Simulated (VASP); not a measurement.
A run of VASP 6.6.1 is set up as follows.

Contents of INCAR:

```
PREC = Accurate
ENCUT = 520
EDIFF = 1E-6
ISMEAR = 0
SIGMA = 0.1
LREAL = F
LASPH = T
NELM = 150
ALGO = Fast
ISIF = 2
LWAVE = F
LCHARG = F
ISPIN = 2
MAGMOM = 0 0 0 1
LORBIT = 11
LMAXMIX = 4
LDIPOL = T
IDIPOL = 3
DIPOL = 0.5 0.5 0.327
GGA = PE
IVDW = 12
NBANDS = 24
```

Contents of KPOINTS:

```
regular mesh
0
Gamma
  9 9 1
```

Contents of POSCAR:

```
TaHSeS
1.0
    3.3748481083      0.0000000000      0.0000000000
   -1.6874240542      2.9227041957      0.0000000000
    0.0000000000      0.0000000000     18.7410736773
Ta S Se H
1 1 1 1
Direct
    0.0000000000      0.0000000000      0.3056522398
    0.3333333333      0.6666666667      0.3863745377
    0.3333333333      0.6666666667      0.2134349434
    0.8333333333      1.0000000000      0.4023591665
```

Potentials or basis: VASP PAW PBE potentials, release 64 (Ta_pv, S, Se, H).

The run is started by

```console
$ cat potpaw_PBE.64/Ta_pv/POTCAR potpaw_PBE.64/S/POTCAR potpaw_PBE.64/Se/POTCAR potpaw_PBE.64/H/POTCAR > POTCAR
$ mpirun -np 1 vasp_std > vasp.out
```

Predict the dispersion energy per atom.

-0.254 eV.

Predict the band gap on the k mesh.

1.05 eV, indirect (least direct gap 1.06 eV).

What does it give for the largest force?

1.281 eV/Å.

Forces in eV/Å, atoms in the order of the input:
```
Ta   0.397  0.367 -0.896
S   -0.985 -0.248  0.781
Se   0.109 -0.051  0.132
H    0.478 -0.068 -0.017
```

Caveat: spin-orbit coupling is left out, which moves the levels of the heavy elements.

Run time: the PBE+D3(BJ) single point behind this (4 atoms in its input) took 5.7 min on one MPI rank of Intel Xeon 6975P-C (Granite Rapids). The host was shared with other jobs.
